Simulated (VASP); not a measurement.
VASP, PAW. Band gap of FeGe (B20) (no spin-orbit coupling). The r2SCAN, PBE and PBEsol runs are ferromagnetic; the LDA run, in its smaller cell, has no moments.

```tsv
level	band gap (eV)
r2SCAN (own cell)	0 (metallic)
```

### Question
Estimate the band gap from LDA (own cell), PBEsol (own cell), PBE (own cell).

### Answer

```
Quantity                    Result
-----------------  ---------------
LDA (own cell)             0.09 eV
PBEsol (own cell)  0 (metallic) eV
PBE (own cell)     0 (metallic) eV
```

Only levels that ran to the end are used. Left out are those held back, those with too coarse a band path, GW runs whose mesh misses a band edge, hybrids' fits of cells that aren't cubic and levels without matching references; a question may draw on a part of the rest.

The compound is FeGe in the B20 structure. The LDA gap belongs to the non-magnetic state; real FeGe is a magnetically ordered metal at low temperature.
